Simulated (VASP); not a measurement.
OSZICAR of a VASP run on EuS (rock salt):

File OSZICAR:
```
       N       E                     dE             d eps       ncg     rms          rms(c)
DAV:   1     0.716500576536E+02    0.71650E+02   -0.58159E+03   456   0.111E+03
DAV:   2    -0.161468802213E+01   -0.73265E+02   -0.68682E+02   657   0.292E+02
DAV:   3    -0.714027296511E+01   -0.55256E+01   -0.53775E+01   738   0.620E+01
DAV:   4    -0.723243777471E+01   -0.92165E-01   -0.91994E-01   744   0.659E+00
DAV:   5    -0.723313994462E+01   -0.70217E-03   -0.70165E-03   681   0.548E-01    0.138E+01
DAV:   6    -0.686279368783E+01    0.37035E+00   -0.11553E+00   696   0.619E+00    0.980E+00
DAV:   7    -0.687133167722E+01   -0.85380E-02   -0.19021E-01   768   0.286E+00    0.374E+00
DAV:   8    -0.687322950856E+01   -0.18978E-02   -0.25145E-02   658   0.113E+00    0.210E-01
DAV:   9    -0.687338470071E+01   -0.15519E-03   -0.10098E-03   615   0.273E-01    0.106E-01
DAV:  10    -0.687359472203E+01   -0.21002E-03   -0.40158E-04   566   0.133E-01    0.878E-02
DAV:  11    -0.687358607321E+01    0.86488E-05   -0.12042E-04   712   0.778E-02    0.134E-02
DAV:  12    -0.687358712568E+01   -0.10525E-05   -0.35040E-06   539   0.162E-02    0.142E-02
DAV:  13    -0.687358722722E+01   -0.10155E-06   -0.55911E-07   493   0.836E-03
   1 F= -.68735872E+01 E0= -.68735872E+01  d E =-.687359E+01
```

Q: Which electronic solver shows in the log?

A: It is blocked Davidson (ALGO = Normal, or the opening steps of other solvers). The INCAR had ALGO = Normal.

Q: Can the final energy be trusted as converged?

A: Self-consistency was reached. It stopped with EDIFF = 1E-6, NELM = 100, NSW = 60 and EDIFFG = -0.01 after 1 ionic step (optB88-vdW, plane waves, VASP's PBE PAW potentials (set 64)). The 4f electrons are frozen in the core of the lanthanide potential, so 4f levels, which can set the real gap, and their magnetism are missing.

The compound is EuS in the rock salt structure. It was relaxed first, which changed the volume by -6 %. The start is the result of an earlier pass.
